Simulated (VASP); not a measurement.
Level of theory: PBEsol GGA, VASP's PBE PAW potentials (set 64) (plane waves; VASP 6.6.1).

VASP input:

### POSCAR
```
PbI2
1
    4.5394869169     0.0000000000     0.0000000000
   -2.2697434585     3.9313112269     0.0000000000
    0.0000000000     0.0000000000    14.1722540903
Pb I
2 4
Direct
  0.6666670000   0.3333330000   0.5000750263
  0.3333330000   0.6666670000   0.0000750263
  0.6666670000   0.3333330000   0.8683758274
  0.3333330000   0.6666670000   0.3683758274
  0.0000000000   0.0000000000   0.1315491462
  0.0000000000   0.0000000000   0.6315491462
```

### KPOINTS
```
k-points along high-symmetry lines
10
Line-mode
Reciprocal
  0.000000   0.000000   0.000000 ! GAMMA
  0.500000   0.000000   0.000000 ! M

  0.500000   0.000000   0.000000 ! M
  0.333333   0.333333   0.000000 ! K

  0.333333   0.333333   0.000000 ! K
  0.000000   0.000000   0.000000 ! GAMMA

  0.000000   0.000000   0.000000 ! GAMMA
  0.000000   0.000000   0.500000 ! A

  0.000000   0.000000   0.500000 ! A
  0.500000   0.000000   0.500000 ! L

  0.500000   0.000000   0.500000 ! L
  0.333333   0.333333   0.500000 ! H

  0.333333   0.333333   0.500000 ! H
  0.000000   0.000000   0.500000 ! A

  0.500000   0.000000   0.500000 ! L
  0.500000   0.000000   0.000000 ! M

  0.333333   0.333333   0.500000 ! H
  0.333333   0.333333   0.000000 ! K
```

**INCAR**
```
SYSTEM = PbI2
PREC = Accurate; ENCUT = 400; LREAL = .FALSE.
LASPH = .TRUE.; ICHARG = 11
EDIFF = 1E-7; NELM = 100; ALGO = Normal
LMAXMIX = 4
ISMEAR = 0; SIGMA = 0.05
GGA = PS
LWAVE = .FALSE.; LCHARG = .FALSE.; LORBIT = 11
```

POTCAR, in this order: Pb_d I (PBE.64 set). Program: vasp_std. Read from the step before: CHGCAR.

The run wrote:

OSZICAR:
```
       N       E                     dE             d eps       ncg     rms          rms(c)
DAV:   1     0.479447294660E+03    0.47945E+03   -0.20867E+04  5940   0.126E+03
DAV:   2     0.373472295249E+02   -0.44210E+03   -0.43462E+03  6875   0.342E+02
DAV:   3    -0.153696167409E+02   -0.52717E+02   -0.51934E+02  7499   0.138E+02
DAV:   4    -0.177267838215E+02   -0.23572E+01   -0.23531E+01  7619   0.370E+01
DAV:   5    -0.177941990726E+02   -0.67415E-01   -0.67395E-01  7888   0.567E+00
DAV:   6    -0.177966644639E+02   -0.24654E-02   -0.24653E-02  8362   0.115E+00
DAV:   7    -0.177966923153E+02   -0.27851E-04   -0.27851E-04  7775   0.109E-01
DAV:   8    -0.177966932297E+02   -0.91442E-06   -0.91441E-06  8627   0.211E-02
DAV:   9    -0.177966932404E+02   -0.10630E-07   -0.10619E-07  5312   0.221E-03
   1 F= -.17796693E+02 E0= -.17796693E+02  d E =-.291444E-15
```

OUTCAR:
```
 val. band max:        2.4838465623   @ k =   0.0000   0.0000   0.0000

 cond. band min:       4.6416734198   @ k =   0.0000   0.0000   0.0000



 k-point     1 :       0.0000    0.0000    0.0000
  band No.  band energies     occupation
      1     -13.5607      2.00000
      2     -13.5607      2.00000
      3     -13.5607      2.00000
      4     -13.5607      2.00000
      5     -13.5444      2.00000
      6     -13.5443      2.00000
      7     -13.5365      2.00000
      8     -13.5365      2.00000
      9     -13.5365      2.00000
     10     -13.5365      2.00000
     11      -9.7637      2.00000
     12      -9.6136      2.00000
     13      -9.2439      2.00000
     14      -9.0386      2.00000
     15      -4.4644      2.00000
     16      -4.2914      2.00000
     17       0.5580      2.00000
     18       1.3189      2.00000
     19       1.3485      2.00000
     20       1.3485      2.00000
     21       1.4853      2.00000
     22       1.4853      2.00000
     23       1.5878      2.00000
     24       1.5878      2.00000
     25       1.6917      2.00000
     26       1.7472      2.00000
     27       1.7472      2.00000
     28       2.4838      2.00000
     29       4.6417      0.00000
     30       4.8610      0.00000
     31       5.6715      0.00000
     32       5.6760      0.00000
     33       5.7559      0.00000

 k-point     2 :       0.0556    0.0000    0.0000
  band No.  band energies     occupation
      1     -13.5619      2.00000
      2     -13.5619      2.00000
      3     -13.5603      2.00000
      4     -13.5603      2.00000
      5     -13.5440      2.00000
      6     -13.5439      2.00000
      7     -13.5368      2.00000
      8     -13.5368      2.00000
      9     -13.5363      2.00000
     10     -13.5363      2.00000
     11      -9.7492      2.00000
     12      -9.6000      2.00000
     13      -9.2343      2.00000
     14      -9.0312      2.00000
     15      -4.4720      2.00000
     16      -4.3088      2.00000
...
```

The density is held fixed in this step, so its total energy and stress have no physical meaning. Unless said otherwise, spin-orbit coupling is left out, though it shifts the bands of the heavy elements here.

The structure comes from a computed database's PbI2 entry (P6_3mc); how it stands against other phases isn't given here. It was relaxed first, which changed the volume by -6 %.
